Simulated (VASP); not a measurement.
# Assorted molecules: NMR shieldings and orbital susceptibility

PBE, GIPAW shieldings, VASP 6.6.1. Isolated molecule: yes; k mesh: 1 × 1 × 1. Cutoff, mesh and other numerical settings are chosen for each system.

| System | SMILES | NLSPLINE | Orbital susceptibility (1e-6 cm³ per mole of cells) |
|---|---|---|---|
| GeH₄ | [GeH4] | T | -27.3 |
| C₂H₂S | C#CS | T | -41.9 |
| SOF₂ | O=S(F)F | T | -27.4 |
| SiH₃Cl | [SiH3]Cl | T | -39.6 |
| CBr₂F₂ | FC(F)(Br)Br | T | -63.6 |
| CH₂BrF | FCBr | T | -40.6 |
| CH₂I₂ | ICI | T | -85.9 |
| CH₂IBr | BrCI | default | -73.7 |

Limits: noted for CH₂I₂, CH₂IBr: the response is non-relativistic, which costs accuracy next to heavy atoms.

## Input for SOF₂

INCAR:
```
  GGA = PE
  PREC = Normal
  ENCUT = 700
  EDIFF = 1E-6
  LREAL = F
  LASPH = T
  ALGO = Normal
  NELM = 120
  LWAVE = F
  LCHARG = F
  LCHIMAG = T
  LNMR_SYM_RED = T
  NLSPLINE = T
  ISMEAR = 0
  SIGMA = 0.01
```

KPOINTS:
```
k-points
0
Gamma
  1 1 1
```

POSCAR:
```
SOF2
1.0
   10.0600000000      0.0000000000      0.0000000000
    0.0000000000      9.2500000000      0.0000000000
    0.0000000000      0.0000000000     10.2800000000
O S F
1 1 2
Direct
    0.6022266402      0.4877621611      0.3890612840
    0.4945029861      0.4344864854      0.4641682918
    0.3977733598      0.5675027070      0.4881079767
    0.5436680000      0.4324972930      0.6109387160
```

Commands:
```
cat potpaw_PBE.64/O/POTCAR potpaw_PBE.64/S/POTCAR potpaw_PBE.64/F/POTCAR > POTCAR
mpirun -np 4 vasp_std > vasp.out
```

Time and hardware: 8 timed runs behind this (inputs of 4 to 5 atoms) took 79 s to 74 min of wall time each (median 1.7 min), on 4 MPI ranks of various AMD EPYC and Intel Xeon processors. The hosts were shared with other jobs, which can slow a run.
